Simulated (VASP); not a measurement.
These are PBEsol GGA, VASP's PBE PAW potentials (set 64) (plane waves; VASP) settings.

VASP ran on this input.

### INCAR
```
! general
SYSTEM =Cr
PREC   =Accurate
ENCUT  =500
LREAL  =.FALSE.   ! projection in real space or not
LASPH  =.TRUE.

! electronic loop
EDIFF  =1E-6
NELM   =100
ALGO   =Normal   ! blocked Davidson
LMAXMIX=4   ! l cut-off of mixed one-centre charges

! smearing
ISMEAR =1
SIGMA  =0.1   ! width (eV)

! functional
GGA    =PS

! ions
IBRION =2
NSW    =40
ISIF   =3
EDIFFG =-0.02
PSTRESS=200

! output
LWAVE  =.FALSE.
LCHARG =.FALSE.
```

**KPOINTS**
```
Automatic mesh
0
Gamma
13 13 13
0 0 0
```

File POSCAR:
```
Cr
1
    2.7827289239     0.0000000000     0.0000000000
    0.0000000000     2.7827289239     0.0000000000
    0.0000000000     0.0000000000     2.7827289239
Cr
2
Direct
  0.0000000000   0.0000000000   0.0000000000
  0.5000000000   0.5000000000   0.5000000000
```

POTCAR, in this order: Cr_pv (PBE.64 set). Program: vasp_std.

**Question.** What will the output report for the number of irreducible k-points (NKPTS), largest plane-wave count, number of space-group operations, FFT grid (NGX, NGY, NGZ)?

**Answer.** 
| Quantity | Value |
|---|---|
| number of irreducible k-points (NKPTS) | 84 |
| largest plane-wave count | 555 |
| number of space-group operations | 48 |
| FFT grid (NGX, NGY, NGZ) | 20 × 20 × 20 |

The compound is Cr in the bcc structure, in its two-atom cubic cell. This run relaxes it under an external pressure of 20 GPa. Symmetry was kept, so distortions that lower it aren't found. The run is not spin-polarised, so no magnetic state was tried.
